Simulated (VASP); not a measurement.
Computed with PBE GGA, VASP's PBE PAW potentials (set 64) (plane waves; VASP 6.6.1).

The input files of a VASP run:

### INCAR
```
SYSTEM = Pb(110) slab
PREC = Normal
ENCUT = 400
EDIFF = 1E-5
NELM = 100
ALGO = Normal
LREAL = .FALSE.
LASPH = .TRUE.
ISMEAR = 1
SIGMA = 0.1
GGA = PE
LMAXMIX = 4
LWAVE = .TRUE.
LCHARG = .FALSE.
NELMIN = 4
LDIPOL = .TRUE.
IDIPOL = 3
DIPOL = 0.5 0.5 0.5
IBRION = 2
ISIF = 2
NSW = 50
EDIFFG = -0.03
```

**KPOINTS**
```
K-points
0
gamma
  8 6 1
0 0 0
```

### POSCAR
```
Pb(110) slab
1.0
  3.5561336455   0.0000000000   0.0000000000
  0.0000000000   5.0291318088   0.0000000000
  0.0000000000   0.0000000000  25.9081932806
Pb
6
direct
  0.0000000000   0.0000000000   0.3284260000
  0.5000000000   0.5000000000   0.3970560000
  0.0000000000   0.0000000000   0.4656850000
  0.5000000000   0.5000000000   0.5343150000
  0.0000000000   0.0000000000   0.6029440000
  0.5000000000   0.5000000000   0.6715740000
```

POTCAR, in this order: Pb_d (PBE.64 set). Program: vasp_std.

Output

File OUTCAR:
```
 ion  position               nearest neighbor table
   1  0.000  0.000  0.328-   3 3.56   2 3.56   2 3.56   2 3.56   2 3.56
   2  0.500  0.500  0.397-   3 3.56   3 3.56   3 3.56   3 3.56   4 3.56   1 3.56   1 3.56   1 3.56
                             1 3.56
   3  0.000  0.000  0.466-   2 3.56   2 3.56   2 3.56   2 3.56   5 3.56   1 3.56   4 3.56   4 3.56
                             4 3.56   4 3.56
   4  0.500  0.500  0.534-   5 3.56   5 3.56   5 3.56   5 3.56   6 3.56   2 3.56   3 3.56   3 3.56
                             3 3.56   3 3.56
   5  0.000  0.000  0.603-   4 3.56   4 3.56   4 3.56   4 3.56   3 3.56   6 3.56   6 3.56   6 3.56
                             6 3.56
   6  0.500  0.500  0.672-   4 3.56   5 3.56   5 3.56   5 3.56   5 3.56
  LATTYP: Found a simple orthorhombic cell.
 ALAT       =     3.5561336455
 B/A-ratio  =     1.4142133874
 C/A-ratio  =     7.2854948276
 Subroutine PRICEL returns:
 Original cell was already a primitive cell.
 Subroutine GETGRP returns: Found  8 space group operations
The static configuration has the point symmetry C_2v.
 The point group associated with its full space group is D_2h.
The dynamic configuration has the point symmetry C_2v.
 Subroutine INISYM returns: Found  8 space group operations
 Subroutine IBZKPT returns following result:
 Found     20 irreducible k-points:

...
```

**OSZICAR**
```
...
DAV:   8    -0.205793503363E+02   -0.25947E-05   -0.39163E-06  1144   0.365E-02
   9 F= -.20579350E+02 E0= -.20579425E+02  d E =-.272559E-02
       N       E                     dE             d eps       ncg     rms          rms(c)
DAV:   1    -0.199182726177E+02    0.66108E+00   -0.19035E+02  2370   0.629E+01    0.110E+00
DAV:   2    -0.205851506927E+02   -0.66688E+00   -0.68063E+00  2768   0.171E+01    0.475E-01
DAV:   3    -0.205912874327E+02   -0.61367E-02   -0.88526E-02  3100   0.308E+00    0.333E-01
DAV:   4    -0.205911683678E+02    0.11906E-03   -0.48224E-03  2832   0.686E-01    0.234E-01
DAV:   5    -0.205912341812E+02   -0.65813E-04   -0.85931E-04  2548   0.327E-01    0.110E-01
DAV:   6    -0.205912908768E+02   -0.56696E-04   -0.36733E-04  2330   0.316E-01    0.134E-02
DAV:   7    -0.205913094702E+02   -0.18593E-04   -0.15965E-04  2672   0.114E-01    0.117E-02
DAV:   8    -0.205913088584E+02    0.61177E-06   -0.19838E-05  1212   0.704E-02
  10 F= -.20591309E+02 E0= -.20589865E+02  d E =-.146841E-01
       N       E                     dE             d eps       ncg     rms          rms(c)
DAV:   1    -0.205255269363E+02    0.65783E-01   -0.19425E+01  2228   0.177E+01    0.489E-01
DAV:   2    -0.205923509871E+02   -0.66824E-01   -0.71183E-01  2766   0.645E+00    0.233E-01
DAV:   3    -0.205918952186E+02    0.45577E-03   -0.78981E-03  3108   0.128E+00    0.154E-01
DAV:   4    -0.205915827768E+02    0.31244E-03   -0.90064E-04  2496   0.334E-01    0.961E-02
DAV:   5    -0.205915104455E+02    0.72331E-04   -0.38161E-04  2432   0.226E-01    0.438E-02
DAV:   6    -0.205915042476E+02    0.61979E-05   -0.87750E-05  2386   0.184E-01
  11 F= -.20591504E+02 E0= -.20590799E+02  d E =-.148795E-01
       N       E                     dE             d eps       ncg     rms          rms(c)
DAV:   1    -0.205767232143E+02    0.14787E-01   -0.60569E+00  2230   0.975E+00    0.243E-01
DAV:   2    -0.205918097530E+02   -0.15087E-01   -0.16596E-01  2788   0.360E+00    0.128E-01
DAV:   3    -0.205918244943E+02   -0.14741E-04   -0.32813E-03  2600   0.842E-01    0.845E-02
DAV:   4    -0.205917477911E+02    0.76703E-04   -0.25040E-04  2692   0.143E-01    0.588E-02
DAV:   5    -0.205917136581E+02    0.34133E-04   -0.10539E-04  2174   0.122E-01    0.280E-02
DAV:   6    -0.205917126134E+02    0.10446E-05   -0.54565E-05  2126   0.118E-01
  12 F= -.20591713E+02 E0= -.20590483E+02  d E =-.150879E-01
       N       E                     dE             d eps       ncg     rms          rms(c)
DAV:   1    -0.205780855250E+02    0.13628E-01   -0.63299E+00  2270   0.101E+01    0.258E-01
DAV:   2    -0.205946266457E+02   -0.16541E-01   -0.17878E-01  2778   0.371E+00    0.127E-01
DAV:   3    -0.205945522642E+02    0.74382E-04   -0.33370E-03  2512   0.958E-01    0.833E-02
DAV:   4    -0.205944557068E+02    0.96557E-04   -0.34356E-04  2782   0.184E-01    0.578E-02
DAV:   5    -0.205944121305E+02    0.43576E-04   -0.13697E-04  2280   0.153E-01    0.269E-02
DAV:   6    -0.205944096255E+02    0.25050E-05   -0.78063E-05  2234   0.151E-01
  13 F= -.20594410E+02 E0= -.20593897E+02  d E =-.269701E-02
       N       E                     dE             d eps       ncg     rms          rms(c)
DAV:   1    -0.205520836704E+02    0.42328E-01   -0.14194E+01  2256   0.152E+01    0.413E-01
DAV:   2    -0.205977665819E+02   -0.45683E-01   -0.48744E-01  2780   0.579E+00    0.201E-01
DAV:   3    -0.205974918748E+02    0.27471E-03   -0.68908E-03  2920   0.135E+00    0.134E-01
DAV:   4    -0.205972547373E+02    0.23714E-03   -0.72369E-04  2674   0.278E-01    0.923E-02
DAV:   5    -0.205971516640E+02    0.10307E-03   -0.31426E-04  2390   0.226E-01    0.452E-02
DAV:   6    -0.205971378236E+02    0.13840E-04   -0.15579E-04  2376   0.212E-01    0.602E-03
DAV:   7    -0.205971486598E+02   -0.10836E-04   -0.83126E-05  1802   0.837E-02    0.846E-03
DAV:   8    -0.205971468164E+02    0.18434E-05   -0.64636E-06  1102   0.276E-02
  14 F= -.20597147E+02 E0= -.20597776E+02  d E =-.543420E-02
       N       E                     dE             d eps       ncg     rms          rms(c)
DAV:   1    -0.203711828955E+02    0.22597E+00   -0.57063E+01  2262   0.317E+01    0.776E-01
DAV:   2    -0.205951493312E+02   -0.22397E+00   -0.23064E+00  2784   0.104E+01    0.346E-01
DAV:   3    -0.205950759742E+02    0.73357E-04   -0.24256E-02  3158   0.207E+00    0.241E-01
DAV:   4    -0.205945475062E+02    0.52847E-03   -0.25031E-03  2748   0.498E-01    0.164E-01
DAV:   5    -0.205944325383E+02    0.11497E-03   -0.59091E-04  2418   0.266E-01    0.975E-02
DAV:   6    -0.205943806506E+02    0.51888E-04   -0.25276E-04  2252   0.330E-01    0.233E-02
DAV:   7    -0.205944054938E+02   -0.24843E-04   -0.24741E-04  2474   0.170E-01    0.151E-02
DAV:   8    -0.205944000115E+02    0.54822E-05   -0.70179E-05  1792   0.111E-01
  15 F= -.20594400E+02 E0= -.20595027E+02  d E =-.268740E-02
       N       E                     dE             d eps       ncg     rms          rms(c)
DAV:   1    -0.204756240336E+02    0.11878E+00   -0.33175E+01  2250   0.237E+01    0.602E-01
DAV:   2    -0.205980830945E+02   -0.12246E+00   -0.12914E+00  2786   0.842E+00    0.309E-01
DAV:   3    -0.205981481913E+02   -0.65097E-04   -0.15703E-02  3130   0.167E+00    0.211E-01
DAV:   4    -0.205977657554E+02    0.38244E-03   -0.12286E-03  2668   0.315E-01    0.142E-01
DAV:   5    -0.205976303837E+02    0.13537E-03   -0.41974E-04  2464   0.242E-01    0.729E-02
DAV:   6    -0.205976143497E+02    0.16034E-04   -0.13458E-04  2386   0.199E-01    0.243E-02
DAV:   7    -0.205976257207E+02   -0.11371E-04   -0.88368E-05  1908   0.879E-02    0.620E-03
DAV:   8    -0.205976246434E+02    0.10773E-05   -0.12141E-05  1126   0.410E-02
  16 F= -.20597625E+02 E0= -.20598537E+02  d E =-.591203E-02
       N       E                     dE             d eps       ncg     rms          rms(c)
DAV:   1    -0.205966086229E+02    0.10171E-02   -0.62088E-01  2258   0.312E+00    0.475E-02
DAV:   2    -0.205976285350E+02   -0.10199E-02   -0.10486E-02  2778   0.756E-01    0.220E-02
DAV:   3    -0.205976365810E+02   -0.80461E-05   -0.17869E-04  3098   0.164E-01    0.147E-02
DAV:   4    -0.205976353095E+02    0.12715E-05   -0.80472E-06  1176   0.334E-02
  17 F= -.20597635E+02 E0= -.20598596E+02  d E =-.592270E-02
       N       E                     dE             d eps       ncg     rms          rms(c)
DAV:   1    -0.205972870804E+02    0.34950E-03   -0.23786E-01  2258   0.193E+00    0.248E-02
DAV:   2    -0.205976389764E+02   -0.35190E-03   -0.35725E-03  2688   0.388E-01    0.820E-03
DAV:   3    -0.205976449251E+02   -0.59487E-05   -0.68623E-05  2144   0.571E-02    0.592E-03
DAV:   4    -0.205976451181E+02   -0.19301E-06   -0.41100E-06  1102   0.165E-02
  18 F= -.20597645E+02 E0= -.20598581E+02  d E =-.593250E-02
       N       E                     dE             d eps       ncg     rms          rms(c)
DAV:   1    -0.205975551595E+02    0.89766E-04   -0.59333E-02  2244   0.966E-01    0.131E-02
DAV:   2    -0.205976460859E+02   -0.90926E-04   -0.91973E-04  2766   0.213E-01    0.509E-03
DAV:   3    -0.205976468127E+02   -0.72680E-06   -0.98184E-06  1216   0.431E-02    0.268E-03
DAV:   4    -0.205976474026E+02   -0.58983E-06   -0.45277E-06  1084   0.154E-02
  19 F= -.20597647E+02 E0= -.20598598E+02  d E =-.593479E-02
       N       E                     dE             d eps       ncg     rms          rms(c)
DAV:   1    -0.205956458587E+02    0.20010E-02   -0.13874E+00  2188   0.453E+00    0.903E-02
DAV:   2    -0.205983076825E+02   -0.26618E-02   -0.28456E-02  2844   0.146E+00    0.472E-02
DAV:   3    -0.205983251071E+02   -0.17425E-04   -0.56166E-04  2734   0.351E-01    0.298E-02
DAV:   4    -0.205983164986E+02    0.86085E-05   -0.33939E-05  1746   0.608E-02
  20 F= -.20598316E+02 E0= -.20599341E+02  d E =-.669096E-03
```

File OUTCAR:
```
------------------------ aborting loop because EDIFF is reached ----------------------------------------
  FORCE on cell =-STRESS in cart. coord.  units (eV):
  Direction    XX          YY          ZZ          XY          YZ          ZX
  --------------------------------------------------------------------------------------
  Total       -0.6738896     -0.5076132      0.0692683      0.0000000      0.0000000      0.0000000
  in kB       -2.3301888     -1.7552349      0.2395174      0.0000000      0.0000000      0.0000000
  external PRESSURE =      -1.2819688 kB  Pullay stress =       0.0000000 kB
  volume of cell :      463.35
      direct lattice vectors                 reciprocal lattice vectors
     3.556133646  0.000000000  0.000000000     0.281204280  0.000000000  0.000000000
     0.000000000  5.029131809  0.000000000     0.000000000  0.198841478  0.000000000
     0.000000000  0.000000000 25.908193281     0.000000000  0.000000000  0.038597828
 POSITION                                       TOTAL-FORCE (eV/Angst)
 -----------------------------------------------------------------------------------
      0.00000      0.00000      8.75946         0.000000      0.000000      0.004947
      1.77807      2.51457     10.18010         0.000000      0.000000     -0.006155
      0.00000      0.00000     12.16893         0.000000      0.000000     -0.007871
      1.77807      2.51457     13.73927         0.000000      0.000000      0.007871
      0.00000      0.00000     15.72809         0.000000      0.000000      0.006155
      1.77807      2.51457     17.14873         0.000000      0.000000     -0.004947
 -----------------------------------------------------------------------------------
    total drift:                                0.000000      0.000000      0.000000
  FREE ENERGIE OF THE ION-ELECTRON SYSTEM (eV)
  ---------------------------------------------------
  free  energy   TOTEN  =       -20.5983164986 eV

  energy  without entropy=      -20.6013900076  energy(sigma->0) =      -20.59934100

 reached required accuracy - stopping structural energy minimisation
```
(Selected blocks of OUTCAR.)

CONTCAR:
```
Pb(110) slab
   1.00000000000000
     3.5561336455000001    0.0000000000000000    0.0000000000000000
     0.0000000000000000    5.0291318087999999    0.0000000000000000
     0.0000000000000000    0.0000000000000000   25.9081932805999990
  Pb
     6
Direct
     0.0000000000000000    0.0000000000000000    0.3380961823197268
     0.5000000000000000    0.5000000000000000    0.3929298920534295
     0.0000000000000000    0.0000000000000000    0.4696941319956218
     0.5000000000000000    0.5000000000000000    0.5303058680043782
     0.0000000000000000    0.0000000000000000    0.6070701079465709
     0.5000000000000000    0.5000000000000000    0.6619038176802731
```

The cell is a thin slab with vacuum, built from Pb (fcc): (110) face.
